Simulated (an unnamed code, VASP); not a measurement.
# Ti2Pd (Ti-Pd-Ti stack, (111) layers): VASP beside the unnamed code, part 2 of 2

Wanted: the spread between two codes on one cell, functional and k mesh. Of the first pair: The structure shown is the start of the unnamed-code relaxation below; VASP solves that cell, so the two are compared at the walk's first step.

VASP 6.6.1 and the unnamed code.

So far. Step 3 (VASP: single point, PBEsol, start cell, pair 1): The run ends at a pressure of -0.11 GPa, with forces up to 0.083 eV/Å.

### 6. VASP: single point, PBEsol, relaxed cell, pair 2

Level of this step: PBEsol; plane waves and PAW (Ti_sv, Pd) (VASP).

The same cell, functional, mesh and smearing now go to VASP, with its own data sets.

File INCAR:

```
SYSTEM = Ti2Pd
PREC = Accurate
ENCUT = 400
EDIFF = 1E-06
NELM = 120
ISMEAR = 0
SIGMA = 0.1
LREAL = .FALSE.
ALGO = Normal
GGA = PS
NBANDS = 23
LASPH = .TRUE.
LORBIT = 11
LWAVE = .FALSE.
LCHARG = .FALSE.
ISIF = 2
LDIPOL = .TRUE.
IDIPOL = 3
DIPOL = 0.5 0.5 0.236
LVHAR = .TRUE.
GGA_COMPAT = .FALSE.
NELMDL = -8
KPAR = 2
```

File POSCAR:

```
Ti2Pd
1.0
    2.7654878911     -0.0000029023      0.0000000000
   -1.3827414321      2.3949842187      0.0000000000
    0.0000000000      0.0000000000     32.7835731424
Ti Pd
2 1
Direct
    0.0000000000      0.0000000000      0.1684040001
    0.6666666667      0.3333333333      0.3041433313
    0.3333333333      0.6666666667      0.2362736657
```

File KPOINTS:

```
Automatic mesh
0
Gamma
12 12 1
0 0 0
```

PAW data sets: Ti_sv and Pd (PBE family, release 64).

Run with:

```
mpirun -np 2 vasp_std
```

Numbers of over 12 decimals in the logs are rounded to 6 here.

The log of the run:

```text
[banner, memory and clock lines left out]
running    2 mpi-ranks, on    1 nodes
[...]
[... a notice as in an earlier step ...]

 LDA part: xc-table for (Slater+PW92), standard interpolation
 POSCAR, INCAR and KPOINTS ok, starting setup
[...]
entering main loop
       N       E                     dE             d eps       ncg     rms          rms(c)
DAV:   1     0.276026756670E+03    0.27603E+03   -0.15666E+04  1114   0.108E+03
DAV:   2     0.113698557479E+02   -0.26466E+03   -0.25557E+03  1014   0.345E+02
DAV:   3    -0.197376156368E+02   -0.31107E+02   -0.29884E+02  1577   0.101E+02
DAV:   4    -0.236716848272E+02   -0.39341E+01   -0.38850E+01  1234   0.310E+01
[...]
DAV:  26    -0.212177677405E+02   -0.18507E-05   -0.64848E-08   472   0.967E-04    0.148E-04
DAV:  27    -0.212177696315E+02   -0.18910E-05   -0.61175E-08   479   0.978E-04    0.137E-04
DAV:  28    -0.212177701314E+02   -0.49985E-06   -0.15629E-08   458   0.589E-04
   1 F= -.21217770E+02 E0= -.21195565E+02  d E =-.444111E-01
```

OUTCAR, selected parts (step 6):

```text
  Total       -0.2588649     -0.2588649     -0.2146715      0.0000000      0.0000000      0.0000000
  in kB       -1.9100880     -1.9100880     -1.5839980      0.0000000      0.0000000      0.0000000
  external PRESSURE =      -1.8013913 kB  Pullay stress =       0.0000000 kB

 POSITION                                       TOTAL-FORCE (eV/Angst)
 -----------------------------------------------------------------------------------
      0.00000      0.00000      5.52088        -0.000000     -0.000000     -0.004826
      1.38274      0.79833      9.97091         0.000000      0.000000      0.004826
      0.00000      1.59666      7.74590         0.000000      0.000000     -0.000000
 -----------------------------------------------------------------------------------
    total drift:                               -0.000000      0.000000      0.000419

  FREE ENERGIE OF THE ION-ELECTRON SYSTEM (eV)
  ---------------------------------------------------
  free  energy   TOTEN  =       -21.2177701314 eV

  energy  without entropy=      -21.1733589830  energy(sigma->0) =      -21.19556456

[... 1 part as in an earlier step ...]

[... 2 further parts left out ...]
[key lines of the parts left out:]
E-fermi :  -1.4363
```

The run ends at a pressure of -0.18 GPa, with forces up to 0.0048 eV/Å.

### 7. Comparison

What differs besides the data sets and the points named for the pairs above, as far as they apply: the data sets hold 42 valence electrons in the unnamed code (on its PAW soft_1 files) and 34 in VASP. Total energies have different zeros and are not compared.

The largest component of a force difference here is 5 meV/Å. Where the cell holds vacuum, a pressure given here is an average over it and none of the material.

### 8. The unnamed code: relaxation, PBEsol

This run makes the geometry at which the two programs are then compared.

The structure compared here is the end of the unnamed-code relaxation.

File input.yaml:

```yaml
crystal:
  lattice:
    - [2.7654878911, -2.9023e-06, 0.0]
    - [-1.3827414321, 2.3949842187, 0.0]
    - [0.0, 0.0, 32.7835731424]
  atoms:
    - { symbol: Ti, position: [0.0, 0.0, 0.1684040001] }
    - { symbol: Pd, position: [0.3333333333, 0.6666666667, 0.2362736657] }
    - { symbol: Ti, position: [0.6666666667, 0.3333333333, 0.3041433313] }
  periodic: [true, true, false]
kpoints:
  mp_grid: { grid: [12, 12, 1] }
hamiltonian:
  xc: pbesol
  pseudopotentials: { kind: paw, paw: { folder: soft_1 }, xc_functional: pbe }
scf:
  occupations: { method: methfessel_paxton, width: 0.2 }
output:
  forces: true
  stress: true
  eigenvalues: true
relax:
  adjacent_minimum: "off"
  f_tol: 0.001
  max_steps: 60
  cell: { stress_2d_tol: 0.002 }
```

Run with:

```
dft run input.yaml --threads 8 --pin off --max-ram 20480MiB --backend cpu --events-out ev --progress --plain --runs-dir out
```

The log of the run:

```text
[...]
Crystal: 3 atoms, lattice volume = 217.135 Å³
Basis set: ecut = 420 eV, 4261 PW (Γ), exchange–correlation on 40×40×450 points (8 copies of the dense FFT grid, shifted against one another)
Bands: 26, of which v1, the nominal top of the filled ones, is band 21 counted from 1 (20 counted from 0)
Symmetry: 12 space group operations
[...]
k-points: 19 of 144
[...]
--- Relaxed structure (4 steps of the walk, 4 accepted, 1 SCFs on fresh bases) ---
[...]
cell:  # Å, volume = 217.3267 Å³
    - [2.766707, -2.903569974564073e-6, 0]
    - [-1.383351, 2.396040, 0]
    - [0, 0, 32.7835731424]
  atoms:
    - { symbol: Ti, position: [0, 0, 0.168450] }
    - { symbol: Pd, position: [0.333333, 0.666667, 0.236274] }
    - { symbol: Ti, position: [0.666667, 0.333333, 0.304098] }
[key lines of the parts left out:]
SCF converged after 8 iterations
Free energy (F): -11853.069615 eV
Fermi energy:    -4.572552 eV
P = ½ c Tr σ = -0.0003 N/m
```

Elapsed: 7 s, on 8 threads of Arm Neoverse V1, shared host; peak memory 0.74 GiB.

### 9. VASP: single point, PBEsol, relaxed cell, pair 3

The same cell, functional, mesh and smearing now go to VASP, with its own data sets.

INCAR: that of step 6 with these lines changed.

```diff
@@ -5,4 +5,4 @@
 NELM = 120
-ISMEAR = 0
-SIGMA = 0.1
+ISMEAR = 1
+SIGMA = 0.2
 LREAL = .FALSE.
```

File POSCAR:

```
Ti2Pd
1.0
    2.7667065471     -0.0000029036      0.0000000000
   -1.3833507590      2.3960396064      0.0000000000
    0.0000000000      0.0000000000     32.7835731424
Ti Pd
2 1
Direct
    0.0000000000      0.0000000000      0.1684496779
    0.6666666667      0.3333333333      0.3040976535
    0.3333333333      0.6666666667      0.2362736657
```

KPOINTS is that of step 6.

Run with:

```
mpirun -np 2 vasp_std
```

The log of the run:

```text
[... set-up lines as in an earlier step ...]
 entering main loop
       N       E                     dE             d eps       ncg     rms          rms(c)
DAV:   1     0.269113274459E+03    0.26911E+03   -0.15934E+04  1138   0.108E+03
DAV:   2     0.107864283523E+02   -0.25833E+03   -0.24893E+03  1007   0.338E+02
DAV:   3    -0.200724615429E+02   -0.30859E+02   -0.29713E+02  1586   0.994E+01
DAV:   4    -0.236730999907E+02   -0.36006E+01   -0.35759E+01  1218   0.301E+01
[...]
DAV:  26    -0.212018899772E+02   -0.20572E-05   -0.93669E-08   486   0.128E-03    0.153E-04
DAV:  27    -0.212018912668E+02   -0.12896E-05   -0.30051E-08   458   0.969E-04    0.944E-05
DAV:  28    -0.212018921411E+02   -0.87436E-06   -0.34449E-08   465   0.656E-04
   1 F= -.21201892E+02 E0= -.21194422E+02  d E =-.224109E-01
```

Parts of OUTCAR (step 9):

```text
  Total       -0.2579652     -0.2579652     -0.2146561      0.0000000     -0.0000000      0.0000000
  in kB       -1.9017725     -1.9017725     -1.5824889      0.0000000     -0.0000000      0.0000000
  external PRESSURE =      -1.7953446 kB  Pullay stress =       0.0000000 kB

 POSITION                                       TOTAL-FORCE (eV/Angst)
 -----------------------------------------------------------------------------------
      0.00000      0.00000      5.52238         0.000000     -0.000000     -0.004974
      1.38335      0.79868      9.96941         0.000000      0.000000      0.004974
      0.00000      1.59736      7.74590        -0.000000      0.000000     -0.000000
 -----------------------------------------------------------------------------------
    total drift:                               -0.000000      0.000000      0.000399

  FREE ENERGIE OF THE ION-ELECTRON SYSTEM (eV)
  ---------------------------------------------------
  free  energy   TOTEN  =       -21.2018921411 eV

  energy  without entropy=      -21.1794812457  energy(sigma->0) =      -21.19442184

[... 1 part as in an earlier step ...]

[... 2 further parts left out ...]
[key lines of the parts left out:]
E-fermi :  -1.4324
```

The run ends at a pressure of -0.18 GPa, with forces up to 0.0050 eV/Å.

### 10. Comparison

What differs besides the data sets and the points named for the pairs above, as far as they apply: the data sets hold 42 valence electrons in the unnamed code (on its PAW soft_1 files) and 34 in VASP. Total energies have different zeros and are not compared.

The largest component of a force difference here is 5 meV/Å. Where the cell holds vacuum, a pressure given here is an average over it and none of the material.

### 11. What came out

```
r.m.s. force difference (single point, PBEsol, start cell, pair 1)   : 1.6 meV/Å
r.m.s. force difference (single point, PBEsol, relaxed cell, pair 2) : 2.3 meV/Å
r.m.s. force difference (single point, PBEsol, relaxed cell, pair 3) : 2.4 meV/Å
```

**Reading.** The r.m.s. force difference is 2.4 meV/Å (single point, PBEsol, relaxed cell, pair 3), within the 12 meV/Å picked in this series as the mark of a large difference. The data sets hold unlike numbers of valence electrons (42 in the unnamed code and 34 in VASP), so part of the differences may come from the potentials. Such differences can come from data sets, numerical settings and the points named under the comparisons, not from the functional's error against experiment.

[Lines on the potential files, build, host, timing and source positions are cut from VASP's logs without a mark.]

[Logs are printed without paths, hosts, clocks, repeated set-up lines and the standing remarks that a program may print on its own settings, such as how far it seeks lower states.]

[Hosts, paths, dates, database ids (printed as entryN), source tags and the programs' standing remarks are cut or masked in the printed files.]

[VASP runs that did not converge can be left out without a line of their own.]
